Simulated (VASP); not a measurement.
KGe3: single point with PBE

KGe3:

```
Ge K
1.0
     4.36842    0.00000    0.00000
     0.00000    4.36842    0.00000
     0.00000    0.00000    4.36842
Ge K
3 1
Cartesian
  -0.0166 2.3322 2.1999
  2.1882 -0.0912 2.1531
  2.2352 2.1716 0.0449
  -0.0713 -0.0821 -0.0547
```

The cell was built by a generator and needn't be a form met in nature.

```json
{
  "Program": "VASP 6.6.1",
  "Task": "single point",
  "Functional": "PBE",
  "Potentials or basis": "VASP PAW PBE potentials, release 64 (Ge_d, K_sv)",
  "Cutoff": "520 eV",
  "k mesh": "3 × 3 × 3",
  "Occupations": "fermi-dirac, width 0.1 eV",
  "Spin": "no spin polarisation"
}
```

```
Pressure               : 4.9 GPa
Largest force          : 1.216 eV/Å
Band gap on the k mesh : none (metal or under the smearing width)
```

Forces on the atoms (eV/Å):
```
Ge  -0.085 -0.544 -0.307
Ge  -0.225 -0.330 -0.169
Ge  -0.317 -0.119  0.160
K    0.627  0.993  0.317
```

Stress tensor (GPa, compression positive):
```
 4.18  0.10 -0.02
 0.10  5.28  0.54
-0.02  0.54  5.18
```

Levels at points of the mesh, in eV from the Fermi level:
```
           k point  band 22  band 23  band 24  band 25  band 26  band 27  band 28  band 29
(0.00, 0.00, 0.00)    -5.71    -2.46    -2.42    -2.33     2.26     2.36     2.39     3.43
```

Wall time 2.9 min on 1 thread of Intel(R) Xeon(R) Platinum 8259CL CPU @ 2.50GHz (Skylake/Cascade Lake) (shared host), peak memory 0.19 GiB.

Caveat: the k mesh is coarse (spacing up to 0.48 Å⁻¹), so the values aren't converged; forces of over 1 eV/Å show positions far from the minimum, so gaps and moduli don't describe the material at rest.
